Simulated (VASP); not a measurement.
VASP runs on Hf3N4 (space group I-43d) share one base input (PBE0 hybrid, plane waves, VASP's PBE PAW potentials (set 64)) and change the settings named in each case.

POSCAR:
```
Hf3N4
1
   -3.2927490000     3.2927490000     3.2927490000
    3.2927490000    -3.2927490000     3.2927490000
    3.2927490000     3.2927490000    -3.2927490000
Hf N
6 8
Direct
  0.8750000000   0.2500000000   0.1250000000
  0.7500000000   0.3750000000   0.6250000000
  0.6250000000   0.7500000000   0.3750000000
  0.2500000000   0.1250000000   0.8750000000
  0.1250000000   0.8750000000   0.2500000000
  0.3750000000   0.6250000000   0.7500000000
  0.5000000000   0.0000000000   0.6336600000
  0.0000000000   0.1336600000   0.5000000000
  0.8663400000   0.8663400000   0.8663400000
  0.1336600000   0.5000000000   0.0000000000
  0.0000000000   0.6336600000   0.5000000000
  0.5000000000   0.0000000000   0.1336600000
  0.6336600000   0.5000000000   0.0000000000
  0.3663400000   0.3663400000   0.3663400000
```

### INCAR
```
SYSTEM = Hf3N4
PREC = Accurate; ENCUT = 400; LREAL = Auto
LASPH = .TRUE.; ISYM = 3
EDIFF = 1E-6; NELM = 100; ALGO = Normal
LMAXMIX = 6
ISMEAR = 0; SIGMA = 0.01
GGA = PE; LHFCALC = .TRUE.; AEXX = 0.25
HFRCUT = -1; PRECFOCK = Fast
ISIF = 2
LWAVE = .FALSE.; LCHARG = .FALSE.
```

KPOINTS:
```
Automatic mesh
0
Gamma
3 3 3
0 0 0
```

POTCAR, in this order: Hf_pv N (PBE.64 set). Program: vasp_std.

| change | E(σ→0) (eV/atom) | pressure (GPa) | largest force (eV/Å) |
|---|---|---|---|
| base run | -13.2133 | 6.35 | 0.200 |
| AEXX removed, HFRCUT removed, ISYM removed, LHFCALC removed, PRECFOCK removed | -10.5833 | 13.61 | 0.373 |
| HFRCUT removed, HFSCREEN = 0.2 | -12.4579 | ___ | ___ |
| KPOINTS 1×1×1 Γ-centred mesh | -12.5797 | 12.09 | 0.596 |
| KPOINTS 2×2×2 Γ-centred mesh | -13.2085 | 6.25 | 0.192 |
| ENCUT = 280 | -13.2106 | -20.32 | 0.214 |
| KPOINTS 2×2×2 Γ-centred mesh | -13.2085 | 6.25 | 0.192 |

Q: Some entries are withheld; supply them.

A: 
- HFRCUT removed, HFSCREEN = 0.2, pressure (GPa): 6.12
- HFRCUT removed, HFSCREEN = 0.2, largest force (eV/Å): 0.203

Energies of different potentials or functionals have different zeros. The negative pressure at ENCUT = 280 is Pulay stress from too small a basis, not a property of the crystal.  Unless said otherwise, spin-orbit coupling is left out, though it shifts the bands of the heavy elements here.

Left out are runs that ran out of time, are held back, or changed the cell or the kind of run, fixed moments of cells without a moment, rows past the twelfth, gaps on odd meshes, pressures of charged cells and columns that move by less than the noise.

The structure comes from a computed database's Hf3N4 entry. The cell was not relaxed at this level, forces remain on its atoms, its lattice was scaled by up to 2.5 %.
